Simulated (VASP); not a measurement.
A 95-atom supercell of HfO₂ (fluorite) holds Hf vacancy in charge state +1. It is relaxed twice, with the total moment held at 1 and at 3 μB. Calculation: PBE GGA, VASP's PBE PAW potentials (set 64) (plane waves; VASP 6.6.1). Settings: PREC = Normal, LREAL = Auto, ISYM = 0, NELECT = 507.0, EDIFF = 1E-5, 400 eV cut-off, 1×1×1 Γ-centred mesh, Gaussian smearing of 0.050 eV, potentials Hf O.

The cell is charged, with a uniform compensating background. The supercell is sampled at Γ alone, which is coarse: total energies, pressure and levels can be off, energies of defects by several tenths of an eV.

### Question
Which spin state lies lower, and by how much?

### Answer
The state with 1 μB lies lower, by 0.09 eV, in PBE at Γ alone. This small gap isn't a firm ordering: at 1 μB the smearing leaves spin-up levels at the Fermi level partly filled, and PBE tends to spread holes in oxygen 2p states too widely, which can disfavour high spin. Higher moments weren't tried.

The cell is a supercell with a defect, built from HfO2 (fluorite, the high-temperature cubic form, which is unstable at 0 K; the monoclinic form is the stable one).
